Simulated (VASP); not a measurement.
# AlN (a cell with a defect) in VASP: single point with PBEsol

Aim: the single point of AlN (a cell with a defect) with PBEsol.

Everything below comes from runs of VASP 6.6.1. Logs are shortened: lines on timing, memory, paths and dates and some standing lists are left out, and cuts for length are marked.

## Step 1: The cell of the first run

The cell holds a defect, 64 atoms: a = 8.755 Å, b = 8.755 Å, c = 8.755 Å, α = 90.00°, β = 90.00°, γ = 90.00°.

## Step 2: Single point, PBEsol

Contents of INCAR:

```
SYSTEM = AlN
PREC     = Accurate       ! precision mode
ENCUT    = 520            ! plane-wave cutoff, eV
EDIFF    = 1E-6           ! SCF threshold, eV
ISMEAR   = -1             ! smearing method
SIGMA    = 0.05           ! smearing width, eV
LREAL    = Auto         
LASPH    = .TRUE.         ! aspherical terms in the spheres
NELM     = 60             ! most SCF steps
ALGO     = Normal         ! electronic algorithm
ISIF     = 2              ! what is computed and relaxed
LWAVE    = .FALSE.        ! write WAVECAR
LCHARG   = .TRUE.         ! write CHGCAR
GGA      = PS             ! functional
LELF     = .TRUE.         ! ELF
LVHAR    = .TRUE.       
ISYM     = 0            
NBANDS   = 166            ! bands
```

Contents of KPOINTS:

```
Automatic mesh
0
Gamma
  1 1 1
  0.25 0.25 0.25
```

Contents of POSCAR:

```
AlN
1.0
    8.7554440000      0.0000000000      0.0000000000
    0.0000000000      8.7554440000      0.0000000000
    0.0000000000      0.0000000000      8.7554440000
Al N
32 32
Direct
    0.0055950000      0.0034610000      0.0006250000
    0.0030320000      0.0011090000      0.4987920000
    0.0036430000      0.5040940000      0.0015980000
    0.0031600000      0.5047040000      0.4996190000
    0.5050650000      0.9993710000      0.0038330000
    0.5036670000      0.0052280000      0.5007640000
    0.5033290000      0.5027110000      0.9999400000
    0.5258700000      0.5260650000      0.4722890000
    0.2534100000      0.2536900000      0.9981490000
    0.2528070000      0.2554920000      0.5043650000
    0.2535420000      0.7533860000      0.0007470000
    0.2554060000      0.7484880000      0.4995320000
    0.7576960000      0.2522560000      0.0022580000
    0.7550890000      0.2530050000      0.4992360000
    0.7553500000      0.7538680000      0.9994460000
    0.7580140000      0.7580480000      0.4964300000
    0.2544830000      0.0047030000      0.2514140000
    0.2527160000      0.0032880000      0.7503240000
    0.2559540000      0.5034190000      0.2527360000
    0.2506970000      0.5024590000      0.7480810000
    0.7565260000      0.0048410000      0.2491290000
    0.7564400000      0.0015560000      0.7501670000
    0.7593310000      0.5045930000      0.2437990000
    0.7586720000      0.4998400000      0.7532670000
    0.0046250000      0.2533080000      0.2504030000
    0.0044750000      0.2521790000      0.7510630000
    0.0062270000      0.7549250000      0.2491610000
    0.0026430000      0.7540480000      0.7503290000
    0.5038960000      0.2545210000      0.2503400000
    0.5131850000      0.2349200000      0.7670320000
    0.5067870000      0.7604560000      0.2423820000
    0.4995350000      0.7542420000      0.7520770000
    0.3755290000      0.4493970000      0.5751460000
    0.1291450000      0.1286670000      0.1261020000
    0.1222370000      0.1226370000      0.6246930000
    0.1291380000      0.6280940000      0.1258320000
    0.1222410000      0.6312080000      0.6256050000
    0.6298340000      0.1281700000      0.1253530000
    0.6332260000      0.1266350000      0.6257100000
    0.6309570000      0.6294450000      0.1227520000
    0.3795190000      0.3784510000      0.1250190000
    0.3521590000      0.3235210000      0.6803930000
    0.3779080000      0.8799530000      0.1243620000
    0.3803790000      0.8766990000      0.6239840000
    0.8808940000      0.3779090000      0.1244090000
    0.8778310000      0.3792920000      0.6242580000
    0.8796900000      0.8786170000      0.1247070000
    0.8776000000      0.8771830000      0.6253430000
    0.3800250000      0.1311950000      0.3770890000
    0.3783280000      0.1165610000      0.8852730000
    0.3828170000      0.6421070000      0.3612010000
    0.3795330000      0.6272040000      0.8752150000
    0.8794420000      0.1278730000      0.3747500000
    0.8787260000      0.1268260000      0.8761330000
    0.8786940000      0.6298390000      0.3732850000
    0.8776440000      0.6292040000      0.8750280000
    0.1257860000      0.3788860000      0.3755810000
    0.1218200000      0.3796800000      0.8792880000
    0.1299560000      0.8777290000      0.3755270000
    0.1280760000      0.8770140000      0.8755780000
    0.6384660000      0.3793700000      0.3681730000
    0.6319560000      0.3784070000      0.8761720000
    0.6300820000      0.8808990000      0.3742440000
    0.6298090000      0.8761670000      0.8736700000
```

Potentials or basis: VASP PAW PBE potentials, release 64 (Al, N).

The run is started by

```
$ cat potpaw_PBE.64/Al/POTCAR potpaw_PBE.64/N/POTCAR > POTCAR
$ mpirun -np 1 vasp_std > vasp.out
```

OUTCAR:

```text
SYSTEM = AlN
   PREC = Accurate
   ENCUT = 520
   EDIFF = 1E-6
   ISMEAR = -1
   LREAL = Auto
   LASPH = .TRUE.
   NELM = 60
   ISIF = 2
   GGA = PS
   ISYM = 0

 ion  position               nearest neighbor table
   1  0.006  0.003  0.001-  60 1.89  34 1.89  54 1.89  47 1.89  13 3.08  27 3.08  18 3.08  21 3.08
                            11 3.08   9 3.08  26 3.08  22 3.09  25 3.09  17 3.09  28 3.09  15 3.09
   2  0.003  0.001  0.499-  35 1.85  59 1.89  53 1.89  48 1.90  16 3.02  27 3.07  21 3.07  22 3.08
                            28 3.09  17 3.09  14 3.09  25 3.10  18 3.10  26 3.12  10 3.12  12 3.13
   3  0.004  0.504  0.002-  58 1.84  45 1.88  36 1.89  56 1.91  23 3.01  24 3.05  13 3.08  15 3.08
                            27 3.09  11 3.09  25 3.09   9 3.10  20 3.10  28 3.10  26 3.11  19 3.12
   4  0.003  0.505  0.500-  37 1.88  57 1.88  46 1.90  55 1.90  20 3.07  12 3.07  24 3.08  16 3.09
                            10 3.09  19 3.09  14 3.09  23 3.09  28 3.10  25 3.10  27 3.10  26 3.12
   5  0.505  0.999  0.004-  50 1.83  43 1.86  38 1.90  64 1.91  30 2.93  31 2.96  15 3.07  21 3.08
                            32 3.08  11 3.08  17 3.08  29 3.11  22 3.13  13 3.13  18 3.13   9 3.13
   6  0.504  0.005  0.501-  49 1.89  44 1.90  39 1.90  63 1.91  30 3.08  17 3.09  14 3.09  29 3.09
                            18 3.10  10 3.10  16 3.11  22 3.11  32 3.11  31 3.12  21 3.12  12 3.13
   7  0.503  0.503  1.000-  52 1.89  41 1.89  62 1.90  40 1.91  29 3.09   9 3.09  32 3.09  23 3.10
                            19 3.10  31 3.10  11 3.10  30 3.11  24 3.11  15 3.12  20 3.12  13 3.13
   8  0.526  0.526  0.472-  33 1.73  61 1.86  51 1.88  23 2.87  31 2.88  16 2.88  19 3.05  12 3.08
                            29 3.08  14 3.13  32 3.17  24 3.20
   9  0.253  0.254  0.998-  50 1.90  58 1.90  34 1.91  41 1.91  30 3.05  26 3.07   1 3.08  18 3.08
                            20 3.09   7 3.09   3 3.10  25 3.10  17 3.11  29 3.11  19 3.12   5 3.13
  10  0.253  0.255  0.504-  42 1.87  49 1.91  57 1.92  35 1.94  33 2.10  20 3.04  26 3.06  18 3.08
                             4 3.09  19 3.09   6 3.10  25 3.11  17 3.12   2 3.12  29 3.13  30 3.24
  11  0.254  0.753  0.001-  60 1.89  43 1.89  36 1.89  52 1.91  32 3.06  31 3.07  27 3.07   5 3.08
                             1 3.08   3 3.09  18 3.10   7 3.10  28 3.10  19 3.11  17 3.11  20 3.12
  12  0.255  0.748  0.500-  51 1.89  37 1.91  44 1.91  59 1.91  19 3.05  20 3.06   4 3.07   8 3.08
                            32 3.08  27 3.09  28 3.12  17 3.12   2 3.13   6 3.13  18 3.13  31 3.15
  13  0.758  0.252  0.002-  45 1.88  54 1.88  38 1.90  62 1.91  30 2.97  23 3.06  21 3.06  25 3.07
                            24 3.07   1 3.08   3 3.08  26 3.08  29 3.11  22 3.11   7 3.13   5 3.13
  14  0.755  0.253  0.499-  53 1.89  46 1.89  61 1.89  39 1.89  21 3.08  25 3.09   6 3.09   4 3.09
                             2 3.09  29 3.10  24 3.10  26 3.10  22 3.11   8 3.13  23 3.14  30 3.16
  15  0.755  0.754  0.999-  56 1.88  40 1.88  64 1.89  47 1.89  31 3.04  23 3.06   5 3.07  28 3.07
                            22 3.08   3 3.08   1 3.09  24 3.10  27 3.10  21 3.10   7 3.12  32 3.12
  16  0.758  0.758  0.496-  48 1.86  55 1.88  63 1.89   8 2.88   2 3.02  21 3.06  27 3.07  22 3.08
                             4 3.09  28 3.09   6 3.11  31 3.13  23 3.13  32 3.18  24 3.19
  17  0.254  0.005  0.251-  34 1.89  43 1.90  59 1.90  49 1.91  31 3.08  27 3.08   5 3.08  25 3.09
[... 61 lines left out ...]
  63  0.630  0.881  0.374-  16 1.89  21 1.90  31 1.90   6 1.91
  64  0.630  0.876  0.874-  15 1.89  32 1.89  22 1.90   5 1.91

IMPORTANT INFORMATION: All symmetrisations will be switched off!
NOSYMM: (Re-)initialisation of all symmetry stuff for point group C_1.

----------------------------------------------------------------------------------------

                                     Primitive cell

  volume of cell :     671.1731

  direct lattice vectors                    reciprocal lattice vectors
     8.755444000  0.000000000  0.000000000     0.114214653  0.000000000  0.000000000
     0.000000000  8.755444000  0.000000000     0.000000000  0.114214653  0.000000000
     0.000000000  0.000000000  8.755444000     0.000000000  0.000000000  0.114214653

  length of vectors
     8.755444000  8.755444000  8.755444000     0.114214653  0.114214653  0.114214653

  position of ions in fractional coordinates (direct lattice)
     0.005595000  0.003461000  0.000625000
     0.003032000  0.001109000  0.498792000
     0.003643000  0.504094000  0.001598000
     0.003160000  0.504704000  0.499619000
     0.505065000  0.999371000  0.003833000
     0.503667000  0.005228000  0.500764000
[... 56 lines left out ...]
     0.630082000  0.880899000  0.374244000
     0.629809000  0.876167000  0.873670000

  ion indices of the primitive-cell ions
   primitive index   ion index
                 1           1
[... 98 lines left out ...]
   total plane-waves  NPLWV = 343000
   dimension x,y,z NGX =    70 NGY =   70 NGZ =   70
   dimension x,y,z NGXF=   140 NGYF=  140 NGZF=  140
   ions per type =              32  32
   NGX,Y,Z   is equivalent  to a cutoff of  13.29, 13.29, 13.29 a.u.
   NGXF,Y,Z  is equivalent  to a cutoff of  26.58, 26.58, 26.58 a.u.
 SYSTEM =  AlN
   PREC   = accura    normal or accurate (medium, high low for compatibility)
   ISTART =      0    job   : 0-new  1-cont  2-samecut
   ICHARG =      2    charge: 1-file 2-atom 10-const
   ISPIN  =      1    spin polarized calculation?
   LNONCOLLINEAR =      F non collinear calculations
   LSORBIT =      F    spin-orbit coupling
   LASPH  =      T    aspherical Exc in radial PAW
   ENCUT  =  520.0 eV  38.22 Ry    6.18 a.u.  16.28 16.28 16.28*2*pi/ulx,y,z
   NELM   =     60;   NELMIN=  2; NELMDL= -5     # of ELM steps
   EDIFF  = 0.1E-05   stopping-criterion for ELM
   LREAL  =      T    real-space projection
   EDIFFG = 0.1E-04   stopping-criterion for IOM
   NSW    =      0    number of steps for IOM
   IBRION =     -1    ionic relax: 0-MD 1-quasi-New 2-CG
   NFREE  =      0    steps in history (QN), initial steepest desc. (CG)
   ISIF   =      2    stress and relaxation
   ISYM   =      0    0-nonsym 1-usesym 2-fastsym
   POTIM  = 0.5000    time-step for ionic-motion
   TEBEG  =    0.0;   TEEND  =   0.0 temperature during run
   PSTRESS=    0.0 pullay stress
   NELECT =     256.0000    total number of electrons
   NUPDOWN=      -1.0000    fix difference up-down
   EMIN   =  10.00;   EMAX   =-10.00  energy-range for DOS
   EFERMI =   0.00;   METHOD = LEGACY
   ISMEAR =    -1;   SIGMA  =   0.05  broadening in eV -4-tet -1-fermi 0-gaus
   EFERMI_NEDOS =   21; number of points for ismear=-14 and -15
   IALGO  =     38    algorithm
   IMIX   =      4    mixing-type and parameters
     AMIX     =   0.40;   BMIX     =  1.00
     AMIX_MAG =   1.60;   BMIX_MAG =  1.00
  volume/ion in A,a.u.               =      10.49        70.77
  Fermi-wavevector in a.u.,A,eV,Ry     =   1.187253  2.243583 19.178363  1.409570
  Thomas-Fermi vector in A             =   2.323408
   LORBIT       =      0    0 simple, 1 ext, 2 COOP (PROOUT), +10 PAW based schemes
   GGA     = PS    functional components
   LHFCALC =     F    Hartree Fock is set to
   AEXX    =    0.0000 exact exchange contribution
   IVDW    =     0    specifies the selected vdW correction
   LEPSILON=     F    determine dielectric tensor
   LRPA    =     F    only Hartree local field effects (RPA)
 non-spin polarized calculation
  energy-cutoff  :      520.00
  volume of cell :      671.17
 maximum number of plane-waves:     18052
 NGX is ok and might be reduce to    70
   NGX = 33   NGY = 33   NGZ = 33

 number of electron     256.0000002 magnetization

 Free energy of the ion-electron system (eV)
  ---------------------------------------------------
  ext. energy  EPLUGINS =         0.00000000
  ---------------------------------------------------
  free energy    TOTEN  =      -490.76262235 eV

  energy without entropy =     -490.76262128  energy(sigma->0) =     -490.76262181

 E-fermi :   8.4404     XC(G=0): -11.1028

 val. band max:        7.7279552693   @ k =   0.2500  -0.2500   0.2500
 cond. band min:       9.1760184199   @ k =   0.2500  -0.2500   0.2500
 fundamental gap:      1.4480631506
 Fermi energy:         8.4403950956

 k-point     1 :       0.2500    0.2500    0.2500
  band No.  band energies     occupation
      1     -10.9426      2.00000
      2      -8.8553      2.00000
      3      -8.3862      2.00000
      4      -8.3455      2.00000
      5      -8.1722      2.00000
      6      -7.8988      2.00000
[... 561 lines left out ...]
    139      11.4970      0.00000
    140      11.6221      0.00000
 [bands above 140 left out]

------------------------ aborting loop because EDIFF is reached ----------------------------------------

  FORCE on cell =-STRESS in cart. coord.  units (eV):
  Direction    XX          YY          ZZ          XY          YZ          ZX
  --------------------------------------------------------------------------------------
  -------------------------------------------------------------------------------------
  Total       13.5327311      9.4715399     10.6583874      0.4914403     -7.7995044     -4.4281343
  in kB       32.3043875     22.6097964     25.4429556      1.1731318    -18.6184304    -10.5705320
  external PRESSURE =      26.7857132 kB  Pullay stress =       0.0000000 kB

 VOLUME and BASIS-vectors are now :
 -----------------------------------------------------------------------------
  energy-cutoff  :      520.00
  volume of cell :      671.17
      direct lattice vectors                 reciprocal lattice vectors
     8.755444000  0.000000000  0.000000000     0.114214653  0.000000000  0.000000000
     0.000000000  8.755444000  0.000000000     0.000000000  0.114214653  0.000000000
     0.000000000  0.000000000  8.755444000     0.000000000  0.000000000  0.114214653

 POSITION                                       TOTAL-FORCE (eV/Angst)
 -----------------------------------------------------------------------------------
      0.04899      0.03030      0.00547         0.030996      0.023667      0.019397
      0.02655      0.00971      4.36715         0.041074      0.037914      0.013757
      0.03190      4.41357      0.01399         0.032570     -0.033366      0.025507
      0.02767      4.41891      4.37439         0.027836      0.020943      0.013391
      4.42207      8.74994      0.03356        -0.039010      0.032321      0.027938
      4.40983      0.04577      4.38441         0.021636      0.021446      0.010231
[... 56 lines left out ...]
      5.51665      7.71266      3.27667         0.004305      0.005623     -0.008926
      5.51426      7.67123      7.64937         0.024844     -0.027491     -0.029635
 -----------------------------------------------------------------------------------
    total drift:                                0.004845      0.002052     -0.005517

  FREE ENERGIE OF THE ION-ELECTRON SYSTEM (eV)
  ---------------------------------------------------
  free  energy   TOTEN  =      -490.7626223477 eV

  energy  without entropy=     -490.7626212755  energy(sigma->0) =     -490.76262181
```

It took 26 min on 1 thread of Intel Xeon 8259CL, shared host; peak memory 0.83 GiB.

Results:

```yaml
Free_energy: -490.7626 eV
Pressure: 2.7 GPa
Largest_force: 0.143 eV/Å
Band_gap_on_the_k_mesh: 1.45 eV
```

Forces on the atoms (eV/Å):
```
Al   0.031  0.024  0.019
Al   0.041  0.038  0.014
Al   0.033 -0.033  0.026
Al   0.028  0.021  0.013
Al  -0.039  0.032  0.028
Al   0.022  0.021  0.010
Al   0.018  0.012 -0.005
Al   0.003 -0.002  0.005
Al   0.025  0.021  0.003
Al   0.023  0.035  0.055
Al   0.032 -0.017  0.017
Al   0.016  0.018  0.039
Al  -0.027  0.026  0.009
Al   0.023  0.018  0.031
Al   0.012  0.011  0.041
Al  -0.015 -0.014 -0.051
Al   0.025  0.025  0.027
Al   0.031  0.040 -0.022
Al   0.014 -0.018  0.038
Al   0.047 -0.012 -0.003
Al  -0.020  0.011  0.042
Al   0.016  0.048  0.006
Al   0.027  0.029  0.046
Al   0.005 -0.050  0.009
Al   0.024  0.019  0.028
Al   0.031  0.027 -0.029
Al   0.009 -0.017  0.040
Al   0.046  0.016  0.003
Al  -0.009  0.010  0.027
Al  -0.018  0.035 -0.001
Al   0.020  0.022  0.035
Al  -0.044 -0.006  0.003
N   -0.059  0.101 -0.051
N   -0.026 -0.025 -0.020
N   -0.048 -0.031 -0.004
N   -0.017  0.032 -0.022
N   -0.058  0.003 -0.017
N    0.037 -0.011 -0.027
N    0.007 -0.032 -0.002
N   -0.016 -0.012 -0.029
N   -0.022 -0.019 -0.011
N    0.037 -0.084  0.110
N    0.001 -0.013 -0.014
N   -0.014 -0.020  0.002
N   -0.027  0.000 -0.016
N   -0.022 -0.021  0.005
N   -0.026 -0.027 -0.033
N   -0.055 -0.055 -0.007
N   -0.034 -0.027 -0.027
N    0.006 -0.037 -0.013
N    0.010  0.014 -0.038
N   -0.011  0.007 -0.018
N   -0.026 -0.022 -0.020
N   -0.019 -0.032 -0.029
N    0.004  0.012 -0.009
N   -0.027  0.027 -0.040
N   -0.011 -0.025 -0.046
N   -0.034  0.000 -0.003
N   -0.020 -0.015 -0.025
N   -0.023 -0.020 -0.020
N    0.018 -0.024 -0.032
N    0.017 -0.016 -0.009
N    0.004  0.006 -0.009
N    0.025 -0.027 -0.030
```

Stress tensor (GPa, compression positive):
```
 3.23  0.12 -1.06
 0.12  2.26 -1.86
-1.06 -1.86  2.54
```

Caveat: the PAW data sets were made with another functional, which shifts forces and pressure a little.
